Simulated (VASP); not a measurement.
# CdS in VASP 6.6.1, single-point calculation

INCAR

```
LCHARG = .FALSE.
NBANDS = 16
LASPH = .TRUE.
EDIFF = 1E-7
ISMEAR = -1
PREC = Accurate
NSW = 0
LREAL = .FALSE.
IBRION = -1
ENCUT = 520
ISIF = 2
GGA = XX
SIGMA = 0.02
LWAVE = .FALSE.
NELM = 96
```

KPOINTS

```
KPOINTS created by Atomic Simulation Environment
0
Gamma
8 8 8
0 0 0
```

POSCAR

```
Cd S
 1.0000000000000000
     0.0000000000000000    2.9098226945999999    2.9098226945999999
     2.9098226945999999    0.0000000000000000    2.9098226945999999
     2.9098226945999999    2.9098226945999999    0.0000000000000000
 Cd  S
   1   1
Cartesian
  0.0000000000000000  0.0000000000000000  0.0000000000000000
  1.4549113472999997  1.4549113472999997  1.4549113472999997
```

The recommended PBE PAW datasets give the neutral cell 18 valence electrons.

Command

```
mpirun -np 1 vasp_std
```

Standard output (part)

```
POSCAR found type information on POSCAR CdS
 POSCAR found :  2 types and       2 ions
|     EEEEEEE  RRRRRR   RRRRRR   OOOOOOO  RRRRRR      ###     ###     ###     |
|     E        R     R  R     R  O     O  R     R     ###     ###     ###     |
|     E        R     R  R     R  O     O  R     R     ###     ###     ###     |
|     EEEEE    RRRRRR   RRRRRR   O     O  RRRRRR       #       #       #      |
|     E        R    R   R    R   O     O  R    R      ###     ###     ###     |
|     EEEEEEE  R     R  R     R  OOOOOOO  R     R     ###     ###     ###     |
|     Error: One of the selected functionals does not exist.                  |
|       ---->  I REFUSE TO CONTINUE WITH THIS SICK JOB ... BYE!!! <----       |
```

VASP stopped before the first electronic step.

The fault: unknown functional word.

The run took about 0.8 s on one core of a shared host (Intel Xeon Platinum 8488C).
